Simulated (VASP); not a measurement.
# GeCH₄O₂: constrained RPA: how the levels kept from screening move one pair's Coulomb integrals

GeCH₄O₂, molecule in box, 8 atoms in the cell. PBE, constrained RPA for the effective Coulomb interaction; PAW potentials O_GW, C_GW, Ge_d_GW, H_GW (PBE set).

Room added around the molecule (Å): 8; Target states: HOMO and LUMO; Empty bands asked for: 402; Cutoff of the response function (eV): 80.

## Input

INCAR.step1:
```
  ALGO = Normal
  EDIFF = 1E-7
  ENCUT = 420
  GGA = PE
  ISMEAR = -1
  LASPH = True
  LCHARG = False
  LWAVE = True
  NELM = 150
  PREC = Accurate
  SIGMA = 0.02
```

INCAR.step2, as INCAR.step1 but for:
```
- NELM = 150
+ LOPTICS = True
+ NBANDS = 419
+ NELM = 40
+ NELMIN = 12
```

INCAR.step3:
```
  ALGO = CRPA
  ENCUT = 420
  ENCUTGW = 80
  GGA = PE
  ISMEAR = -1
  LASPH = True
  LCHARG = False
  LOCALIZED_BASIS = BLOCH
  LWAVE = False
  NBANDS = 420
  NTARGET_STATES = 17 18
  PREC = Accurate
  PRECFOCK = Fast
  SIGMA = 0.02
```

INCAR.step4, as INCAR.step3 but for:
```
+ NCRPA_BANDS = 17 18
```

INCAR.step5 to INCAR.step6 change the same tag again: NCRPA_BANDS = 16 17 18 19, 15 16 17 18 19 20.

KPOINTS:
```
k-points
0
Gamma
  1 1 1
```

POSCAR:
```
GeH4CO2
1.0
   12.1700000000      0.0000000000      0.0000000000
    0.0000000000     10.4500000000      0.0000000000
    0.0000000000      0.0000000000     10.5200000000
O C Ge H
2 1 1 4
Direct
    0.5842563700      0.4615789500      0.6197290900
    0.5220871000      0.6085263100      0.4833792800
    0.5962613000      0.5587655500      0.5600808100
    0.3943056700      0.5149569400      0.4740446800
    0.6713968800      0.6173205800      0.5631891700
    0.3417995100      0.5112727300      0.6059743400
    0.4213393600      0.3826794200      0.4205370700
    0.3286031200      0.5968803900      0.3802709100
```

Commands (each step's output is kept before the next begins):
```
cat potpaw_PBE.64/O_GW/POTCAR potpaw_PBE.64/C_GW/POTCAR potpaw_PBE.64/Ge_d_GW/POTCAR potpaw_PBE.64/H_GW/POTCAR > POTCAR
cp INCAR.step1 INCAR
mpirun -np 4 vasp_std > vasp.out
cp INCAR.step2 INCAR
mpirun -np 4 vasp_std > vasp.out
cp INCAR.step3 INCAR
mpirun -np 4 vasp_std > vasp.out
rm WFULL*.tmp
cp INCAR.step4 INCAR
mpirun -np 4 vasp_std > vasp.out
rm WFULL*.tmp
cp INCAR.step5 INCAR
mpirun -np 4 vasp_std > vasp.out
rm WFULL*.tmp
cp INCAR.step6 INCAR
mpirun -np 4 vasp_std > vasp.out
```

## Result

- Smallest screened Coulomb mean in the table (eV): 8.38
- Largest (eV): 8.81

The same integrals with different levels kept from screening:

| Transitions left out of the screening | Number of target states | Screened Coulomb mean (eV) | Screened exchange between states (eV) | Bare exchange between states (eV) |
|---|---|---|---|---|
| nothing | 2 | 8.38 | 0.23 | 0.26 |
| HOMO and LUMO (bands 17 to 18) | 2 | 8.38 | 0.24 | 0.26 |
| HOMO-1 to LUMO+1 (bands 16 to 19) | 2 | 8.69 | 0.24 | 0.26 |
| HOMO-2 to LUMO+2 (bands 15 to 20) | 2 | 8.81 | 0.24 | 0.26 |

Target levels:

| Band | Energy (eV) | Occupation |
|---|---|---|
| 17 | -6.43 | 1.00 |
| 18 | -0.97 | 0.00 |

VASP 6.6.1 took 201 s on 4 cores (Intel Xeon Platinum 8488C (Sapphire Rapids)), a shared host.
